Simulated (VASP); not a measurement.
# PC2 (P6_3/mmc) in VASP: a series of runs, part 2 of 2

VASP 6.6.1. The steps go on from the part before.

### Step 5. Single point, PBE

INCAR reads:

```
SYSTEM = PC2
PREC = Accurate
ENCUT = 520
EDIFF = 1E-6
ISMEAR = 0
SIGMA = 0.1
LREAL = .FALSE.
LASPH = .TRUE.
NELM = 100
ALGO = Normal
ISIF = 2
LWAVE = .FALSE.
LCHARG = .FALSE.
GGA = PE
NBANDS = 22
```

KPOINTS reads:

```
regular mesh
0
G
  9 9 4
  0 0 0
```

POSCAR reads:

```
PC2
1.0
    2.8516016523      0.0000000000      0.0000000000
   -1.4258008261      2.4695594723      0.0000000000
    0.0000000000      0.0000000000      7.0327964061
P C
2 4
Direct
    0.0000000000      0.0000000000      0.5000000000
    0.0000000000      0.0000000000      0.0000000000
    0.6666666667      0.3333333333      0.3508700061
    0.3333333333      0.6666666667      0.6491299939
    0.3333333333      0.6666666667      0.8508700061
    0.6666666667      0.3333333333      0.1491299939
```

Command:

```sh
$ cat potpaw_PBE.64/P/POTCAR potpaw_PBE.64/C/POTCAR > POTCAR
$ mpirun -np 1 vasp_std > vasp.out
```

Run time: 16 s. Hardware: 1 thread of Intel Xeon 6975P-C (Granite Rapids), shared host; peak memory 0.18 GiB.

It converged, with:

- Free energy: -43.1618 eV
- Pressure: -0.3 GPa
- Largest force: 0.068 eV/Å
- Band gap on the k mesh: none (metal or under the smearing width)

Forces in eV/Å, atoms in the order of the input:
```
P    0.000  0.000  0.000
P    0.000  0.000  0.000
C    0.000  0.000  0.068
C    0.000  0.000 -0.068
C    0.000  0.000  0.068
C    0.000  0.000 -0.068
```

Stress tensor (GPa, compression positive):
```
-0.44  0.00  0.00
 0.00 -0.44  0.00
 0.00  0.00  0.09
```

Levels at points of the mesh, in eV from the Fermi level:
| k point | band 9 | band 10 | band 11 | band 12 | band 13 | band 14 | band 15 | band 16 | band 17 | band 18 |
| --- | --- | --- | --- | --- | --- | --- | --- | --- | --- | --- |
| (0.00, 0.00, 0.00) | -2.14 | -2.14 | 0.49 | 0.49 | 1.26 | 1.26 | 5.25 | 5.26 | 5.26 | 5.38 |
| (0.00, 0.00, 0.50) | -2.14 | -2.14 | 0.78 | 0.78 | 0.78 | 0.78 | 5.34 | 5.34 | 6.55 | 6.55 |

### Step 6. Relaxation of cell and atoms, PBE

This run uses another cell than the first one, of 7.70 Å³/atom, 0.933 times its volume.

INCAR reads:

```
SYSTEM = PC2
ALGO = Normal
EDIFF = 1E-7
EDIFFG = -0.04
ENCUT = 600
GGA = PE
IBRION = 2
ISIF = 3
ISMEAR = 0
LASPH = .True.
LCHARG = .False.
LREAL = .False.
LWAVE = .False.
NELM = 60
NSW = 90
PREC = Accurate
SIGMA = 0.1
```

KPOINTS reads:

```
k-points
0
Gamma
  9 9 4
  0 0 0
```

POSCAR reads:

```
PC2
1.0
    2.7576859400      0.0000000000      0.0000000000
   -1.3788429700      2.3882260800      0.0000000000
    0.0000000000      0.0000000000      7.0193396500
P C
2 4
Direct
    0.0000000000      0.0000000000      0.5000000000
    0.0000000000      0.0000000000      0.0000000000
    0.6666666700      0.3333333300      0.3797952800
    0.3333333300      0.6666666700      0.6202047200
    0.3333333300      0.6666666700      0.8797952800
    0.6666666700      0.3333333300      0.1202047200
```

Potentials or basis: VASP PAW PBE potentials, release 64 (P, C).

Command:

```sh
$ cat potpaw_PBE.64/P/POTCAR potpaw_PBE.64/C/POTCAR > POTCAR
$ mpirun -np 1 vasp_std > vasp.out
```

OUTCAR:

```text
SYSTEM = PC2
   EDIFF = 1E-7
   EDIFFG = -0.04
   ENCUT = 600
   GGA = PE
   IBRION = 2
   ISIF = 3
   ISMEAR = 0
   LASPH = .True.
   LREAL = .False.
   NELM = 60
   NSW = 90
   PREC = Accurate

 ion  position               nearest neighbor table
   1  0.000  0.000  0.500-   3 1.80   4 1.80   3 1.80   4 1.80   3 1.80   4 1.80
   2  0.000  0.000  0.000-   5 1.80   6 1.80   6 1.80   5 1.80   6 1.80   5 1.80
   3  0.667  0.333  0.380-   1 1.80   1 1.80   1 1.80   6 1.82
   4  0.333  0.667  0.620-   1 1.80   1 1.80   1 1.80   5 1.82
   5  0.333  0.667  0.880-   2 1.80   2 1.80   2 1.80   4 1.82
   6  0.667  0.333  0.120-   2 1.80   2 1.80   2 1.80   3 1.82

  LATTYP: Found a hexagonal cell.
 ALAT       =     2.7576859400
 C/A-ratio  =     2.5453731145

  Lattice vectors:

 A1 = (   2.7576859400,   0.0000000000,   0.0000000000)
[... 793 lines left out ...]
     17      17.6640      0.00000

 [... further k-points ...]

[... ionic steps 4 to 10 ...]

--------------------------------------- Ionic step       11  -------------------------------------------

 number of electron      25.9999998 magnetization

------------------------ aborting loop because EDIFF is reached ----------------------------------------
[... 75 lines left out ...]
--------------------------------------- Ionic step       13  -------------------------------------------

 number of electron      25.9999998 magnetization

 Free energy of the ion-electron system (eV)
  ---------------------------------------------------
  ext. energy  EPLUGINS =         0.00000000
  ---------------------------------------------------
  free energy    TOTEN  =       -43.16366926 eV

  energy without entropy =      -43.15612659  energy(sigma->0) =      -43.15989792

 E-fermi :  10.0637     XC(G=0): -12.3539

 val. band max:        9.9834840469   @ k =   0.1111   0.0000   0.2500
 cond. band min:      10.0951650305   @ k =   0.2222   0.1111   0.5000
 fundamental gap:      0.1116809836
 Fermi energy:        10.0636696617

 k-point     1 :       0.0000    0.0000    0.0000
  band No.  band energies     occupation
      1      -9.4453      2.00000
      2      -7.6914      2.00000
      3      -6.0702      2.00000
      4      -0.4645      2.00000
      5       0.6237      2.00000
      6       6.5745      2.00000
[... 504 lines left out ...]
  FREE ENERGIE OF THE ION-ELECTRON SYSTEM (eV)
  ---------------------------------------------------
  free  energy   TOTEN  =       -43.1636692613 eV

  energy  without entropy=      -43.1561265853  energy(sigma->0) =      -43.15989792

 reached required accuracy - stopping structural energy minimisation
```

CONTCAR:

```text
PC2
   1.00000000000000
     2.8486313297850216   -0.0000000000000000    0.0000000000000000
    -1.4243156648925108    2.4669870979377064    0.0000000000000000
    -0.0000000000000000    0.0000000000000000    7.0301072562727613
  P               C
     2     4
Direct
     0.0000000000000000    0.0000000000000000    0.5000000000000000
     0.0000000000000000    0.0000000000000000    0.0000000000000000
     0.6666666699999979    0.3333333300000021    0.3510081251819743
     0.3333333300000021    0.6666666699999979    0.6489918748180257
     0.3333333300000021    0.6666666699999979    0.8510081251819743
     0.6666666699999979    0.3333333300000021    0.1489918748180258

  0.00000000E+00  0.00000000E+00  0.00000000E+00
  0.00000000E+00  0.00000000E+00  0.00000000E+00
  0.00000000E+00  0.00000000E+00  0.00000000E+00
  0.00000000E+00  0.00000000E+00  0.00000000E+00
  0.00000000E+00  0.00000000E+00  0.00000000E+00
  0.00000000E+00  0.00000000E+00  0.00000000E+00
```

It took 2.3 min on 1 thread of Intel Xeon 6975P-C (Granite Rapids), shared host; peak memory 0.19 GiB.

Results:

```
Free energy                            : -43.1637 eV
Relaxed volume                         : 8.23 Å³/atom
Relaxed cell                           : a = 2.849 Å, b = 2.849 Å, c = 7.030 Å, α = 90.00°, β = 90.00°, γ = 120.00°
Space group after relaxing (to 0.05 Å) : P6_3/mmc (No. 194)
Energy gained by relaxing              : 790.5 meV/atom
Ionic steps                            : 13
Pressure after relaxing                : 0.1 GPa
Largest force after relaxing           : 0.007 eV/Å
Band gap on the k mesh                 : none (metal or under the smearing width)
```

Forces in eV/Å, atoms in the order of the input:
```
P    0.000  0.000  0.000
P    0.000  0.000  0.000
C    0.000  0.000 -0.007
C    0.000  0.000  0.007
C    0.000  0.000 -0.007
C    0.000  0.000  0.007
```

The path:
```csv
step,energy change (eV),largest force (eV/Å),pressure (GPa),volume (Å³)
1,0.0000,8.4799,44.13,46.23
2,7.0246,40.2012,59.66,61.72
3,-3.4413,5.4693,1.94,49.49
4,-4.2076,3.6713,-8.36,50.99
5,-4.5594,0.8581,-14.67,52.87
6,-4.1795,5.3082,17.67,48.12
7,-4.6772,0.6756,-5.64,51.15
8,-4.7197,0.6714,3.76,48.55
9,-4.7414,0.1787,-0.09,49.48
10,-4.7423,0.1688,0.76,49.29
11,-4.7431,0.0242,0.40,49.37
12,-4.7431,0.0434,-0.29,49.45
13,-4.7433,0.0072,0.08,49.40
```

Final structure:
```
P C
1.0
     2.84863    0.00000    0.00000
    -1.42432    2.46699    0.00000
     0.00000    0.00000    7.03011
P C
2 4
Direct
  0.00000 0.00000 0.50000
  0.00000 0.00000 0.00000
  0.66667 0.33333 0.35101
  0.33333 0.66667 0.64899
  0.33333 0.66667 0.85101
  0.66667 0.33333 0.14899
```

### Step 7. Overview

```tsv
task	cell	k mesh	cutoff (eV)	gap on the mesh (eV)	pressure (GPa)	relaxed volume (Å³/atom)	largest force (eV/Å)
single point	P6_3/mmc, 8.25 Å³/atom	15 × 15 × 6	520	none	-0.3	-	0.07
relaxation of cell and atoms	relaxed	15 × 15 × 6	600	none	0.0	8.24	0.01
single point	P6_3/mmc, 7.7 Å³/atom	9 × 9 × 4	520	none	44.3	-	8.48
single point	P6_3/mmc, 8.25 Å³/atom	9 × 9 × 4	520	none	-0.3	-	0.07
relaxation of cell and atoms	relaxed	9 × 9 × 4	600	none	0.1	8.23	0.01
```

Alike in all rows: level PBE; potentials or basis VASP PAW PBE potentials, release 64 (P, C); no spin polarisation; smearing gaussian 0.1 eV.

Every run on the cell as given and a fine mesh finds a metal.

Caveats: the pressure on the cell as given is tens of GPa (some runs); forces of over 1 eV/Å show positions far from the minimum, so gaps and moduli don't describe the material at rest (some runs).

Total energies depend on the potentials used, so only differences within one code and one set of settings carry meaning.
